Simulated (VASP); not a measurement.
Data:

```
TlCl
1.0
    3.89326     0.00000     0.00000
    0.00000     3.89326     0.00000
    0.00000     0.00000     3.89326
Tl Cl
1 1
Direct
  0.00000   0.00000   0.00000
  0.50000   0.50000   0.50000
```

These are PBE GGA, VASP's PBE PAW potentials (set 64) (plane waves; VASP) values and carry that method's errors. Settings: 480 eV cut-off, 6×6×6 Γ-centred mesh, Gaussian smearing of 0.050 eV, potentials Tl_d Cl.

Stress in GPa, positive for a compressed cell; the cube axes lie along x, y and z, and the ions stay on their sites.

| strain | σxx | σyy | σzz |
|---|---|---|---|
| none | 0.05 | 0.05 | 0.05 |
| εxx = -1.5 %, εyy = -1.5 %, εzz = -1.5 % | 1.20 | 1.20 | 1.20 |
| εyy = -1.5 % | 0.27 | 0.68 | 0.27 |
| εzz = +1.0 % | -0.08 | -0.08 | -0.35 |

Problem. Fit C11 and C12 to these rows, and predict the stress for εxx = -4.0 %, εyy = -4.0 %, εzz = -4.0 %.

Solution. Least squares on Δσ_i = −C11 ε_i − C12 (ε_j + ε_k) over all components shown gives C11 = 43 GPa and C12 = 16 GPa, and so σxx, σyy, σzz = 3.08, 3.08, 3.08 GPa. The run gave 3.83, 3.83, 3.83 GPa; the difference holds the non-linear terms and numerical noise.

Left out are shears, moved atoms, failed runs and, from the fit, strains over 2.5 %.

The compound is TlCl in the CsCl type structure.
